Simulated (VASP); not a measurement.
OSZICAR of a VASP run on MgF2 (space group P4_2/mnm):

### OSZICAR
```
       N       E                     dE             d eps       ncg     rms          rms(c)
DAV:   1     0.166677478439E+03    0.16668E+03   -0.16071E+04  1032   0.122E+03
DAV:   2    -0.262562063978E+02   -0.19293E+03   -0.18700E+03  1260   0.302E+02
DAV:   3    -0.340133332081E+02   -0.77571E+01   -0.77344E+01  1116   0.628E+01
DAV:   4    -0.340571263368E+02   -0.43793E-01   -0.43784E-01  1096   0.544E+00
DAV:   5    -0.340573821883E+02   -0.25585E-03   -0.25584E-03  1104   0.414E-01    0.957E+00
DAV:   6    -0.315902678093E+02    0.24671E+01   -0.99095E+00  1084   0.235E+01    0.314E+00
DAV:   7    -0.316002605380E+02   -0.99927E-02   -0.11711E-01  1032   0.248E+00    0.197E+00
DAV:   8    -0.316241788897E+02   -0.23918E-01   -0.50385E-02  1084   0.254E+00    0.153E-01
DAV:   9    -0.316251777093E+02   -0.99882E-03   -0.31189E-03  1124   0.413E-01    0.725E-02
DAV:  10    -0.316253439005E+02   -0.16619E-03   -0.24315E-04  1056   0.131E-01    0.109E-02
DAV:  11    -0.316253451163E+02   -0.12158E-05   -0.20295E-05  1112   0.358E-02    0.668E-03
DAV:  12    -0.316253449822E+02    0.13413E-06   -0.67144E-06  1092   0.207E-02
   1 F= -.31625345E+02 E0= -.31625345E+02  d E =-.180830E-10
```

Q: Which electronic solver shows in the log?

A: It is blocked Davidson (ALGO = Normal, or the opening steps of other solvers). The INCAR had ALGO = Normal.

Q: Can the final energy be trusted as converged?

A: The electronic loop converged, which says nothing about the cutoff or k-mesh. It ran with EDIFF = 1E-6, NELM = 100 (PBE GGA, plane waves, VASP's PBE PAW potentials (set 64)).

The structure is a typed MgF2 crystal (P4_2/mnm). The cell was not relaxed at this level. Its lattice was scaled by 0.98 before the run, which makes its volume 5.9 % smaller than the unscaled cell's.
